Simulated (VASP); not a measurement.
Output of a VASP run:

OSZICAR:
```
       N       E                     dE             d eps       ncg     rms          rms(c)
DAV:   1     0.141631956971E+03    0.14163E+03   -0.10992E+04  3504   0.128E+03
DAV:   2    -0.174184446174E+02   -0.15905E+03   -0.15734E+03  4481   0.300E+02
DAV:   3    -0.237055064558E+02   -0.62871E+01   -0.61969E+01  4705   0.565E+01
DAV:   4    -0.237697567267E+02   -0.64250E-01   -0.64201E-01  4347   0.606E+00
DAV:   5    -0.237705985281E+02   -0.84180E-03   -0.84150E-03  4899   0.616E-01    0.162E+01
DAV:   6    -0.228437997774E+02    0.92680E+00   -0.55615E+00  4139   0.144E+01    0.759E+00
DAV:   7    -0.227036528834E+02    0.14015E+00   -0.11658E+00  3912   0.551E+00    0.367E+00
DAV:   8    -0.226710507197E+02    0.32602E-01   -0.17419E-01  4605   0.297E+00    0.467E-01
DAV:   9    -0.226698071778E+02    0.12435E-02   -0.70416E-03  4391   0.636E-01    0.157E-01
DAV:  10    -0.226697536056E+02    0.53572E-04   -0.17225E-03  4390   0.298E-01    0.569E-02
DAV:  11    -0.226697648494E+02   -0.11244E-04   -0.11050E-04  4572   0.745E-02    0.307E-02
DAV:  12    -0.226697791195E+02   -0.14270E-04   -0.16492E-05  4166   0.341E-02    0.411E-03
DAV:  13    -0.226697789887E+02    0.13077E-06   -0.19878E-06  4677   0.113E-02    0.166E-03
DAV:  14    -0.226697791465E+02   -0.15777E-06   -0.53332E-07  4285   0.491E-03    0.124E-03
DAV:  15    -0.226697791664E+02   -0.19965E-07   -0.21006E-08  3161   0.985E-04
   1 F= -.22669779E+02 E0= -.22669890E+02  d E =0.332489E-03
```

OUTCAR:
```
------------------------ aborting loop because EDIFF is reached ----------------------------------------
  FORCE on cell =-STRESS in cart. coord.  units (eV):
  Direction    XX          YY          ZZ          XY          YZ          ZX
  --------------------------------------------------------------------------------------
  Total        0.1902384      0.1902384      0.4513618      0.0000000     -0.0000000      0.0000000
  in kB        4.6900251      4.6900253     11.1276066      0.0000000     -0.0000005      0.0000000
  external PRESSURE =       6.8358857 kB  Pullay stress =       0.0000000 kB
  volume of cell :       64.99
      direct lattice vectors                 reciprocal lattice vectors
     1.708878079  0.986620922  6.424226102     0.292589627  0.168926697  0.051886933
    -1.708878079  0.986620922  6.424226102    -0.292589627  0.168926697  0.051886933
     0.000000000 -1.973242792  6.424226098     0.000000000 -0.337853393  0.051886908
  FREE ENERGIE OF THE ION-ELECTRON SYSTEM (eV)
  ---------------------------------------------------
  free  energy   TOTEN  =       -22.6697791664 eV

  energy  without entropy=      -22.6701116554  energy(sigma->0) =      -22.66989000
```
(Selected blocks of OUTCAR.)

File POSCAR:
```
TaSe2
1
    1.7088780787     0.9866209224     6.4242261023
   -1.7088780787     0.9866209224     6.4242261023
    0.0000000000    -1.9732427920     6.4242260983
Ta Se
1 2
Direct
  0.0000000000   0.0000000000   0.0000000000
  0.2470099070   0.2470099070   0.2470099070
  0.7529900930   0.7529900930   0.7529900930
```

Problem. Write an INCAR and KPOINTS that could have produced this output.

Solution. Several could match; the one computed here: the input of the run itself, PBEsol GGA, plane waves, VASP's PBE PAW potentials (set 64).

File KPOINTS:
```
Regular mesh
0
Gamma
10 10 10
```

INCAR:
```
SYSTEM  =  TaSe2
PREC  =  Accurate; ENCUT  =  480; LREAL  =  .FALSE.
LASPH  =  .TRUE.
EDIFF  =  1E-7; NELM  =  100; ALGO  =  Normal
LMAXMIX  =  6
ISMEAR  =  1; SIGMA  =  0.1
GGA  =  PS
ISIF  =  2
LWAVE  =  .FALSE.; LCHARG  =  .FALSE.
```

POTCAR, in this order: Ta_pv Se (PBE.64 set). Program: vasp_std.

The structure comes from a computed database's TaSe2 entry (R-3m); how it stands against other phases isn't given here. This cell was strained or had an atom moved on purpose. The electron count is odd and the run is not spin-polarised, which forces a metal.
